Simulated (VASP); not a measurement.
Given:

```yaml
crystal:
  lattice:
    - [4.23220, 0.00000, 0.00000]
    - [-2.11610, 3.66519, 0.00000]
    - [0.00000, 0.00000, 6.87390]
  atoms:
    - { symbol: Mg, position: [0.00000, 0.00000, 0.50000] }
    - { symbol: Mg, position: [0.00000, 0.00000, 0.00000] }
    - { symbol: Te, position: [0.33333, 0.66667, 0.25000] }
    - { symbol: Te, position: [0.66667, 0.33333, 0.75000] }
```

Method: PBE GGA, VASP's PBE PAW potentials (set 64) (plane waves; VASP). Numerical set-up: 400 eV cut-off, 4×4×4 Γ-centred mesh, Gaussian smearing of 0.050 eV, potentials Mg Te.

Estimate the energy per atom (σ→0).

```
Item                           Result
---------------------  --------------
energy per atom (σ→0)  -3.133 eV/atom
```

Total energies compare only between runs with the same potentials, cut-off and functional.

The structure comes from a computed database's MgTe entry (P6_3/mmc); how it stands against other phases isn't given here. It was relaxed first. The k-mesh is coarse (spacing up to 0.43 per Å, 2π included), so the numbers may not be converged in it.
